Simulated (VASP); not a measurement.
Input:

```yaml
crystal:
  lattice:
    - [0.00000, 1.99104, 1.99104]
    - [1.99104, 0.00000, 1.99104]
    - [1.99104, 1.99104, 0.00000]
  atoms:
    - { symbol: Al, position: [0.00000, 0.00000, 0.00000] }
```

All values below come from r2SCAN meta-GGA, VASP's PBE PAW potentials (set 64) (plane waves; VASP). Numerical set-up: 480 eV cut-off, 14×14×14 Γ-centred mesh, first-order Methfessel-Paxton smearing of 0.10 eV, potentials Al.

Stress in GPa, positive for a compressed cell; the cube axes lie along x, y and z, and the ions stay on their sites.

| strain | σxx | σyy | σzz |
|---|---|---|---|
| none | 0.04 | 0.04 | 0.04 |
| εzz = +2.0 % | -1.06 | -1.06 | -2.89 |
| εyy = +1.5 % | -0.85 | -2.09 | -0.85 |
| εxx = +1.5 %, εyy = +1.5 %, εzz = +1.5 % | -3.69 | -3.69 | -3.69 |

Problem. Fit C11 and C12 to these rows, and predict the stress for εxx = -3.0 %, εyy = -3.0 %, εzz = -3.0 %.

Solution. Least squares on Δσ_i = −C11 ε_i − C12 (ε_j + ε_k) over all components shown gives C11 = 143 GPa and C12 = 54 GPa, and so σxx, σyy, σzz = 7.57, 7.57, 7.57 GPa. The run gave 10.71, 10.71, 10.71 GPa; the difference holds the non-linear terms and numerical noise. C11 and C12 taken singly are rough: the split between them hangs on k-mesh and smearing in aluminium, and only one setting was run. The response to equal strains on all axes rests on C11 + 2 C12, which is less sensitive to them.

Left out are shears, moved atoms, failed runs and, from the fit, strains over 2.5 %.

The compound is Al in the fcc structure.
